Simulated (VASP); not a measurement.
All values below come from PBE GGA, VASP's PBE PAW potentials (set 64) (plane waves; VASP 6.6.1).

VASP ran on this input.

File KPOINTS:
```
Automatic mesh
0
Gamma
1 1 1
0 0 0
```

POSCAR:
```
AlGa35N36
1
    4.8683178927    -8.4321738171     0.0000000000
    4.8683178927     8.4321738171     0.0000000000
    0.0000000000     0.0000000000    10.5562839806
Ga N Al
35 36 1
Direct
  0.2222220000   0.1111110000   0.2500000000
  0.1111110000   0.2222220000   0.0000000000
  0.2222220000   0.1111110000   0.7500000000
  0.1075820000   0.2211740000   0.4992540000
  0.2161800000   0.4414330000   0.2457970000
  0.1111110000   0.5555560000   0.0000000000
  0.2260990000   0.4435850000   0.7485860000
  0.1102450000   0.5540330000   0.5045960000
  0.2222220000   0.7777780000   0.2500000000
  0.1111110000   0.8888890000   0.0000000000
  0.2222220000   0.7777780000   0.7500000000
  0.1111110000   0.8888890000   0.5000000000
  0.5555560000   0.1111110000   0.2500000000
  0.4444440000   0.2222220000   0.0000000000
  0.5555560000   0.1111110000   0.7500000000
  0.4461440000   0.2185300000   0.4976840000
  0.5575120000   0.4476160000   0.2539430000
  0.4444440000   0.5555560000   0.0000000000
  0.5498240000   0.4400290000   0.7534860000
  0.5602940000   0.7819460000   0.2489580000
  0.4444440000   0.8888890000   0.0000000000
  0.5493940000   0.7740510000   0.7528080000
  0.4446970000   0.8860930000   0.4977150000
  0.8888890000   0.1111110000   0.2500000000
  0.7777780000   0.2222220000   0.0000000000
  0.8888890000   0.1111110000   0.7500000000
  0.7777780000   0.2222220000   0.5000000000
  0.8888890000   0.4444440000   0.2500000000
  0.7777780000   0.5555560000   0.0000000000
  0.8888890000   0.4444440000   0.7500000000
  0.7758290000   0.5530480000   0.4974090000
  0.8888890000   0.7777780000   0.2500000000
  0.7777780000   0.8888890000   0.0000000000
  0.8888890000   0.7777780000   0.7500000000
  0.7772860000   0.8904000000   0.5000870000
  0.2222220000   0.1111110000   0.4385000000
  0.1111110000   0.2222220000   0.1885000000
  0.2222220000   0.1111110000   0.9385000000
  0.1111110000   0.2222220000   0.6885000000
  0.2230530000   0.4445900000   0.4340300000
  0.1111110000   0.5555560000   0.1885000000
  0.2222220000   0.4444440000   0.9385000000
  0.1111110000   0.5555560000   0.6885000000
  0.2222220000   0.7777780000   0.4385000000
  0.1111110000   0.8888890000   0.1885000000
  0.2222220000   0.7777780000   0.9385000000
  0.1111110000   0.8888890000   0.6885000000
  0.5555560000   0.1111110000   0.4385000000
  0.4444440000   0.2222220000   0.1885000000
  0.5555560000   0.1111110000   0.9385000000
  0.4444440000   0.2222220000   0.6885000000
  0.5519610000   0.4441200000   0.4357410000
  0.4444440000   0.5555560000   0.1885000000
  0.5555560000   0.4444440000   0.9385000000
  0.4470490000   0.5578830000   0.6904340000
  0.5553230000   0.7724720000   0.4391340000
  0.4444440000   0.8888890000   0.1885000000
  0.5555560000   0.7777780000   0.9385000000
  0.4444440000   0.8888890000   0.6885000000
  0.8888890000   0.1111110000   0.4385000000
  0.7777780000   0.2222220000   0.1885000000
  0.8888890000   0.1111110000   0.9385000000
  0.7777780000   0.2222220000   0.6885000000
  0.8888890000   0.4444440000   0.4385000000
  0.7777780000   0.5555560000   0.1885000000
  0.8888890000   0.4444440000   0.9385000000
  0.7777780000   0.5555560000   0.6885000000
  0.8888890000   0.7777780000   0.4385000000
  0.7777780000   0.8888890000   0.1885000000
  0.8888890000   0.7777780000   0.9385000000
  0.7777780000   0.8888890000   0.6885000000
  0.4397140000   0.5552520000   0.4992920000
```

INCAR:
```
# general
SYSTEM  = AlGa35N36
PREC    = Normal
ENCUT   = 400   # plane-wave cut-off (eV)
LREAL   = Auto   # projection in real space or not
LASPH   = T   # aspherical one-centre terms
ISYM    = 0
NELECT  = 291.0

# electronic loop
EDIFF   = 1E-5
NELM    = 100   # most electronic steps
NELMIN  = 4
ALGO    = Fast   # Davidson, then RMM-DIIS
LMAXMIX = 4   # l cut-off of mixed one-centre charges

# smearing
ISMEAR  = 0   # Gaussian
SIGMA   = 0.05

# functional
GGA     = PE   # PBE

# spin
ISPIN   = 2   # spin-polarised
MAGMOM  = 72*0.0139
NUPDOWN = 1

# ions
IBRION  = 2   # conjugate gradients
NSW     = 60   # most ionic steps
ISIF    = 2
EDIFFG  = -0.03

# output
LWAVE   = T
LCHARG  = F
LORBIT  = 10
```

POTCAR, in this order: Ga N Al (PBE.64 set). Program: vasp_gam.

The run wrote:

File OSZICAR:
```
...
RMM:   5    -0.420548140217E+03   -0.43908E-03   -0.16244E-02   842   0.239E-01    0.185E-01
RMM:   6    -0.420548265651E+03   -0.12543E-03   -0.33818E-03   774   0.113E-01    0.109E-01
RMM:   7    -0.420548285642E+03   -0.19991E-04   -0.75651E-04   821   0.530E-02    0.595E-02
RMM:   8    -0.420548301008E+03   -0.15366E-04   -0.14699E-04   770   0.244E-02    0.279E-02
RMM:   9    -0.420548303844E+03   -0.28358E-05   -0.46744E-05   601   0.132E-02
   2 F= -.42054830E+03 E0= -.42053256E+03  d E =-.389129E+00  mag=     1.0000
       N       E                     dE             d eps       ncg     rms          rms(c)
DAV:   1    -0.420556377508E+03   -0.80765E-02   -0.18187E+00   840   0.326E+00    0.282E-01
RMM:   2    -0.420558857748E+03   -0.24802E-02   -0.36057E-02   739   0.408E-01    0.143E-01
RMM:   3    -0.420558792057E+03    0.65691E-04   -0.46071E-03   765   0.142E-01    0.794E-02
RMM:   4    -0.420558700719E+03    0.91338E-04   -0.11860E-03   748   0.672E-02    0.322E-02
RMM:   5    -0.420558722451E+03   -0.21732E-04   -0.30473E-04   840   0.309E-02    0.193E-02
RMM:   6    -0.420558722823E+03   -0.37235E-06   -0.43973E-05   563   0.132E-02
   3 F= -.42055872E+03 E0= -.42054269E+03  d E =-.399548E+00  mag=     1.0000
       N       E                     dE             d eps       ncg     rms          rms(c)
DAV:   1    -0.420597778618E+03   -0.39056E-01   -0.11442E+01   768   0.834E+00    0.634E-01
RMM:   2    -0.420611007099E+03   -0.13228E-01   -0.20643E-01   741   0.950E-01    0.285E-01
RMM:   3    -0.420611547698E+03   -0.54060E-03   -0.28348E-02   775   0.347E-01    0.196E-01
RMM:   4    -0.420610812748E+03    0.73495E-03   -0.55725E-03   745   0.157E-01    0.785E-02
RMM:   5    -0.420610861626E+03   -0.48878E-04   -0.12531E-03   800   0.744E-02    0.426E-02
RMM:   6    -0.420610873552E+03   -0.11926E-04   -0.34140E-04   802   0.344E-02    0.292E-02
RMM:   7    -0.420610873514E+03    0.37686E-07   -0.48968E-05   578   0.148E-02
   4 F= -.42061087E+03 E0= -.42059489E+03  d E =-.521507E-01  mag=     1.0000
       N       E                     dE             d eps       ncg     rms          rms(c)
DAV:   1    -0.420611985014E+03   -0.11115E-02   -0.49043E-01   840   0.173E+00    0.127E-01
RMM:   2    -0.420612529524E+03   -0.54451E-03   -0.86892E-03   740   0.195E-01    0.594E-02
RMM:   3    -0.420612548484E+03   -0.18959E-04   -0.12100E-03   774   0.717E-02    0.394E-02
RMM:   4    -0.420612520131E+03    0.28352E-04   -0.24197E-04   748   0.325E-02    0.173E-02
RMM:   5    -0.420612521893E+03   -0.17619E-05   -0.53410E-05   607   0.156E-02
   5 F= -.42061252E+03 E0= -.42059654E+03  d E =-.537991E-01  mag=     1.0000
       N       E                     dE             d eps       ncg     rms          rms(c)
DAV:   1    -0.420623160303E+03   -0.10640E-01   -0.29696E+00   736   0.435E+00    0.323E-01
RMM:   2    -0.420627382918E+03   -0.42226E-02   -0.54324E-02   739   0.501E-01    0.147E-01
RMM:   3    -0.420627815560E+03   -0.43264E-03   -0.85057E-03   805   0.185E-01    0.103E-01
RMM:   4    -0.420627628358E+03    0.18720E-03   -0.11598E-03   754   0.748E-02    0.479E-02
RMM:   5    -0.420627620878E+03    0.74795E-05   -0.42933E-04   745   0.440E-02    0.224E-02
RMM:   6    -0.420627622621E+03   -0.17426E-05   -0.10941E-04   735   0.192E-02    0.140E-02
RMM:   7    -0.420627622219E+03    0.40218E-06   -0.22577E-05   476   0.893E-03
   6 F= -.42062762E+03 E0= -.42061108E+03  d E =-.151003E-01  mag=     1.0000
       N       E                     dE             d eps       ncg     rms          rms(c)
DAV:   1    -0.420628162207E+03   -0.53959E-03   -0.26006E-01   800   0.129E+00    0.964E-02
RMM:   2    -0.420628537318E+03   -0.37511E-03   -0.47665E-03   738   0.149E-01    0.443E-02
RMM:   3    -0.420628576649E+03   -0.39332E-04   -0.75757E-04   805   0.552E-02    0.305E-02
RMM:   4    -0.420628561964E+03    0.14685E-04   -0.10486E-04   748   0.221E-02    0.151E-02
RMM:   5    -0.420628561021E+03    0.94342E-06   -0.39721E-05   567   0.134E-02
   7 F= -.42062856E+03 E0= -.42061186E+03  d E =-.160391E-01  mag=     1.0000
       N       E                     dE             d eps       ncg     rms          rms(c)
DAV:   1    -0.420631136085E+03   -0.25741E-02   -0.79798E-01   736   0.226E+00    0.169E-01
RMM:   2    -0.420632234475E+03   -0.10984E-02   -0.13979E-02   739   0.257E-01    0.748E-02
RMM:   3    -0.420632349591E+03   -0.11512E-03   -0.21752E-03   795   0.956E-02    0.513E-02
RMM:   4    -0.420632311772E+03    0.37819E-04   -0.31989E-04   750   0.392E-02    0.230E-02
RMM:   5    -0.420632312310E+03   -0.53797E-06   -0.96954E-05   750   0.200E-02
   8 F= -.42063231E+03 E0= -.42061547E+03  d E =-.375129E-02  mag=     1.0000
       N       E                     dE             d eps       ncg     rms          rms(c)
DAV:   1    -0.420632351990E+03   -0.40218E-04   -0.13404E-02   896   0.292E-01    0.243E-02
RMM:   2    -0.420632373324E+03   -0.21333E-04   -0.25456E-04   735   0.350E-02    0.112E-02
RMM:   3    -0.420632376487E+03   -0.31636E-05   -0.41820E-05   559   0.135E-02    0.781E-03
RMM:   4    -0.420632376159E+03    0.32860E-06   -0.73251E-06   442   0.604E-03
   9 F= -.42063238E+03 E0= -.42061552E+03  d E =-.381514E-02  mag=     1.0000
       N       E                     dE             d eps       ncg     rms          rms(c)
DAV:   1    -0.420633250970E+03   -0.87448E-03   -0.29583E-01   736   0.137E+00    0.102E-01
RMM:   2    -0.420633649937E+03   -0.39897E-03   -0.53187E-03   739   0.159E-01    0.478E-02
RMM:   3    -0.420633694396E+03   -0.44460E-04   -0.86244E-04   807   0.594E-02    0.334E-02
RMM:   4    -0.420633674933E+03    0.19463E-04   -0.14375E-04   748   0.258E-02    0.129E-02
RMM:   5    -0.420633675625E+03   -0.69192E-06   -0.33569E-05   510   0.123E-02
  10 F= -.42063368E+03 E0= -.42061694E+03  d E =-.129947E-02  mag=     1.0000
       N       E                     dE             d eps       ncg     rms          rms(c)
DAV:   1    -0.420633677961E+03   -0.30278E-05   -0.15913E-03   896   0.101E-01    0.939E-03
RMM:   2    -0.420633681598E+03   -0.36365E-05   -0.42176E-05   542   0.144E-02    0.525E-03
RMM:   3    -0.420633681960E+03   -0.36194E-06   -0.57329E-06   408   0.544E-03    0.382E-03
RMM:   4    -0.420633681877E+03    0.83281E-07   -0.12027E-06   317   0.252E-03
  11 F= -.42063368E+03 E0= -.42061695E+03  d E =-.130572E-02  mag=     1.0000
       N       E                     dE             d eps       ncg     rms          rms(c)
DAV:   1    -0.420634011615E+03   -0.32966E-03   -0.16987E-01   736   0.105E+00    0.750E-02
RMM:   2    -0.420634238272E+03   -0.22666E-03   -0.28698E-03   739   0.117E-01    0.326E-02
RMM:   3    -0.420634267973E+03   -0.29702E-04   -0.48051E-04   802   0.445E-02    0.228E-02
RMM:   4    -0.420634260459E+03    0.75140E-05   -0.60548E-05   655   0.173E-02
  12 F= -.42063426E+03 E0= -.42061765E+03  d E =-.578583E-03  mag=     1.0000
       N       E                     dE             d eps       ncg     rms          rms(c)
DAV:   1    -0.420634255666E+03    0.12307E-04   -0.68779E-03   848   0.211E-01    0.171E-02
RMM:   2    -0.420634263165E+03   -0.74983E-05   -0.11277E-04   730   0.237E-02    0.771E-03
RMM:   3    -0.420634264859E+03   -0.16939E-05   -0.20918E-05   470   0.980E-03    0.513E-03
RMM:   4    -0.420634264882E+03   -0.23301E-07   -0.41940E-06   442   0.410E-03
  13 F= -.42063426E+03 E0= -.42061768E+03  d E =-.583005E-03  mag=     1.0000
       N       E                     dE             d eps       ncg     rms          rms(c)
DAV:   1    -0.420634358703E+03   -0.93845E-04   -0.15122E-01   736   0.992E-01    0.703E-02
RMM:   2    -0.420634574369E+03   -0.21567E-03   -0.26423E-03   739   0.112E-01    0.306E-02
RMM:   3    -0.420634602590E+03   -0.28221E-04   -0.44687E-04   808   0.423E-02    0.220E-02
RMM:   4    -0.420634593630E+03    0.89599E-05   -0.55448E-05   654   0.169E-02
  14 F= -.42063459E+03 E0= -.42061802E+03  d E =-.328748E-03  mag=     1.0000
```

File OUTCAR:
```
------------------------ aborting loop because EDIFF is reached ----------------------------------------
  FORCE on cell =-STRESS in cart. coord.  units (eV):
  Direction    XX          YY          ZZ          XY          YZ          ZX
  --------------------------------------------------------------------------------------
  Total       33.5654788     33.9394778     17.1220996     -0.0393741      0.0241278      0.0019765
  in kB       62.0503005     62.7416879     31.6525031     -0.0727883      0.0446036      0.0036538
  external PRESSURE =      52.1481638 kB  Pullay stress =       0.0000000 kB
  volume of cell :      866.68
      direct lattice vectors                 reciprocal lattice vectors
     4.868317893 -8.432173817  0.000000000     0.102704879 -0.059296690  0.000000000
     4.868317893  8.432173817  0.000000000     0.102704879  0.059296690  0.000000000
     0.000000000  0.000000000 10.556283981     0.000000000  0.000000000  0.094730305
  FREE ENERGIE OF THE ION-ELECTRON SYSTEM (eV)
  ---------------------------------------------------
  free  energy   TOTEN  =      -420.6345936302 eV

  energy  without entropy=     -420.6014533710  energy(sigma->0) =     -420.61802350

 total charge

# of ion       s       p       d       tot
------------------------------------------
    1        1.015   1.355   0.359   2.728
    2        1.014   1.347   0.356   2.717
    3        1.012   1.353   0.358   2.723
    4        1.009   1.342   0.353   2.704
    5        1.014   1.345   0.354   2.714
    6        1.014   1.348   0.356   2.717
    7        1.009   1.343   0.355   2.708
    8        1.009   1.342   0.353   2.704
    9        1.015   1.355   0.358   2.728
   10        1.015   1.353   0.358   2.725
   11        1.012   1.353   0.358   2.723
   12        1.011   1.352   0.357   2.720
   13        1.014   1.354   0.358   2.726
   14        1.014   1.348   0.356   2.717
   15        1.011   1.353   0.358   2.722
   16        1.009   1.342   0.353   2.704
   17        1.014   1.345   0.355   2.714
   18        1.016   1.357   0.359   2.732
   19        1.009   1.343   0.354   2.707
   20        1.014   1.345   0.354   2.713
   21        1.014   1.347   0.355   2.717
   22        1.009   1.343   0.355   2.708
   23        1.009   1.342   0.353   2.704
   24        1.014   1.354   0.358   2.726
   25        1.014   1.352   0.357   2.723
   26        1.011   1.353   0.358   2.722
   27        1.013   1.352   0.358   2.722
   28        1.015   1.354   0.358   2.727
   29        1.014   1.347   0.355   2.717
   30        1.011   1.352   0.358   2.722
   31        1.009   1.342   0.353   2.704
   32        1.015   1.354   0.358   2.728
   33        1.014   1.347   0.355   2.717
   34        1.012   1.353   0.358   2.723
   35        1.009   1.341   0.353   2.703
   36        1.252   2.444   0.000   3.696
   37        1.254   2.440   0.000   3.694
   38        1.254   2.442   0.000   3.696
   39        1.252   2.443   0.000   3.695
   40        1.249   2.468   0.000   3.717
   41        1.254   2.440   0.000   3.694
   42        1.254   2.441   0.000   3.695
   43        1.252   2.443   0.000   3.695
   44        1.252   2.444   0.000   3.696
   45        1.254   2.442   0.000   3.696
   46        1.254   2.442   0.000   3.696
   47        1.252   2.443   0.000   3.695
   48        1.252   2.439   0.000   3.691
   49        1.254   2.440   0.000   3.694
   50        1.254   2.442   0.000   3.696
   51        1.252   2.444   0.000   3.696
   52        1.249   2.468   0.000   3.717
   53        1.255   2.444   0.000   3.698
   54        1.254   2.441   0.000   3.695
   55        1.249   2.470   0.000   3.719
   56        1.249   2.468   0.000   3.717
   57        1.254   2.440   0.000   3.695
   58        1.254   2.441   0.000   3.695
   59        1.252   2.443   0.000   3.695
   60        1.252   2.439   0.000   3.691
   61        1.254   2.443   0.000   3.697
   62        1.254   2.442   0.000   3.696
   63        1.252   2.443   0.000   3.695
   64        1.252   2.439   0.000   3.691
   65        1.254   2.440   0.000   3.695
   66        1.254   2.442   0.000   3.696
   67        1.252   2.443   0.000   3.695
   68        1.252   2.444   0.000   3.696
   69        1.254   2.440   0.000   3.694
   70        1.254   2.442   0.000   3.696
   71        1.252   2.443   0.000   3.695
   72        0.370   0.427   0.000   0.797
--------------------------------------------------
tot         80.900 135.650  12.469 229.020

 magnetization (x)

# of ion       s       p       d       tot
------------------------------------------
    1        0.011   0.004   0.000   0.016
    2        0.011   0.004   0.000   0.015
    3        0.006   0.002   0.000   0.008
    4        0.007   0.002   0.000   0.009
    5        0.012   0.003   0.000   0.016
    6        0.011   0.004   0.000   0.015
    7        0.006   0.002   0.000   0.008
    8        0.007   0.002   0.000   0.009
    9        0.011   0.004   0.000   0.016
...
```
(Selected blocks of OUTCAR.)

File CONTCAR:
```
AlGa35N36
   1.00000000000000
     4.8683178927000004   -8.4321738171000007    0.0000000000000000
     4.8683178927000004    8.4321738171000007    0.0000000000000000
     0.0000000000000000    0.0000000000000000   10.5562839805999999
  Ga              N               Al
    35    36     1
Direct
     0.2221060280568156    0.1110559509307151    0.2495184929485373
     0.1113190182153100    0.2226437484989089    0.9997256282450204
     0.2219704793127084    0.1106929260289996    0.7502351729339890
     0.1118413673693544    0.2229363007949529    0.4996970621365921
     0.2227738143067239    0.4446854081079126    0.2511274587133482
     0.1112655668799741    0.5552888719002302    0.9999326689976130
     0.2231907294695022    0.4447736599281927    0.7486120424900830
     0.1117317565957659    0.5551816966220476    0.4997985421713927
     0.2221775968080324    0.7777215347268003    0.2496358496696599
     0.1110240636804132    0.8887520211915799    0.9997481417629728
     0.2220122072922683    0.7774516606433646    0.7503385160161439
     0.1108643238977736    0.8886246778152992    0.4998211050993138
     0.5554967062833960    0.1110220366650137    0.2497629918082647
     0.4445613304062378    0.2225997369345029    0.9998752497530387
     0.5553559755986033    0.1107537674015770    0.7503736989949754
     0.4441890397076532    0.2228078609895331    0.4997615882790687
     0.5548672683758334    0.4448170718905098    0.2511638235902959
     0.4442166970202155    0.5553695036400633    0.9997229790181189
     0.5543617481872883    0.4445044260185148    0.7486859163328262
     0.5549585745908810    0.7767131253238179    0.2511336234640266
     0.4445802521464458    0.8884734550243901    0.9999502748642582
     0.5545055408956729    0.7758360096128788    0.7487022610776919
     0.4440045514551503    0.8871447277758727    0.4998433884779024
     0.8887145293807331    0.1109789018718038    0.2496098514817073
     0.7777737495036683    0.2221926696371373    0.9998098283115417
     0.8886644227654793    0.1108126276878220    0.7502103525776200
     0.7775408744396929    0.2219566497710466    0.4999732694842450
     0.8885872612053229    0.4443326491641724    0.2496459387782786
     0.7770052578063008    0.5551419691274069    0.9999354357537884
     0.8886234851468701    0.4442544939002311    0.7503738503337595
     0.7762667992446212    0.5551903581716973    0.4998565756298524
     0.8887291263582899    0.7777321036538516    0.2496468993593796
     0.7770961534304986    0.8884716645357035    0.9997297494970783
     0.8885466727394513    0.7774218567890993    0.7503281722382095
     0.7763007954190763    0.8872513058322491    0.4998723400447047
     0.2219487911166154    0.1108506106178437    0.4382798843492166
     0.1112105344516437    0.2227230704478963    0.1889085064864132
     0.2222097127287505    0.1111272714561623    0.9385967466488080
     0.1108494537334806    0.2218240868197199    0.6882951359607586
     0.2297249311088841    0.4480793792520235    0.4412465010233497
     0.1111374873156929    0.5551133517823433    0.1891824772746423
     0.2225458713275424    0.4446569579374258    0.9371941399657098
     0.1107647560339608    0.5552782525132092    0.6883250343654244
     0.2218978050272757    0.7773903096231832    0.4383649685366528
     0.1109741039193931    0.8888005504388086    0.1884576245990751
     0.2222420163933608    0.7775484893082566    0.9386731703046789
     0.1107708115115951    0.8884601173726451    0.6885056193341971
     0.5550416813802939    0.1105047105224196    0.4387308840505601
     0.4447172293135936    0.2227390335345922    0.1890370153215040
     0.5553172392230453    0.1109086076684046    0.9387355474596276
     0.4441515152681589    0.2216842513768576    0.6882838694980009
     0.5512068422683543    0.4479757105924736    0.4412377891472364
     0.4441606967544943    0.5554166865916236    0.1882069636670611
     0.5550727374354424    0.4445186927488303    0.9372658387167652
     0.4440412754507008    0.5550858657277357    0.6803951705631166
     0.5511661054779493    0.7693353739580706    0.4412547562679062
     0.4447610938148328    0.8885603613883974    0.1890944292924528
     0.5550911024814805    0.7770206573810079    0.9372525763793810
     0.4442452865486760    0.8885539778463328    0.6884410633691976
     0.8886669298309595    0.1105703640455900    0.4386244331996385
     0.7777109697095819    0.2221840749656056    0.1885883928889745
     0.8889325071226499    0.1109263213191019    0.9385731497429473
     0.7775504026232333    0.2219940022741359    0.6885739098210782
     0.8885866108184071    0.4443244455921053    0.4386164061704327
     0.7768925960383840    0.5551714354301550    0.1890915718245975
     0.8889127550219608    0.4446482479146857    0.9387543110812717
     0.7773671771887395    0.5551978624173425    0.6884181057129922
     0.8885222050758466    0.7773535050124071    0.4383999308217653
     0.7769917847169985    0.8885099216777709    0.1889350048360082
     0.8885779125254377    0.7775580026815737    0.9386630634801451
     0.7774893316352218    0.8885771646831420    0.6883632367197178
     0.4439559736153253    0.5550518464722227    0.4992280307833331
```

At this cut-off the stress carries a Pulay error, which pulls relaxed volumes low. The cell is charged, with a uniform compensating background, and neither energy nor pressure is corrected for it. The supercell is sampled at Γ alone, which is coarse: total energies, pressure and levels can be off, energies of defects by several tenths of an eV.

The cell is a supercell with a defect, built from GaN (wurtzite): Al_Ga, charge -3. Al and Ga have the same valence, so the defect has no level in the gap to take the three extra electrons. They fill conduction-band states spread over the whole cell, and this is no localised charge state of the defect.
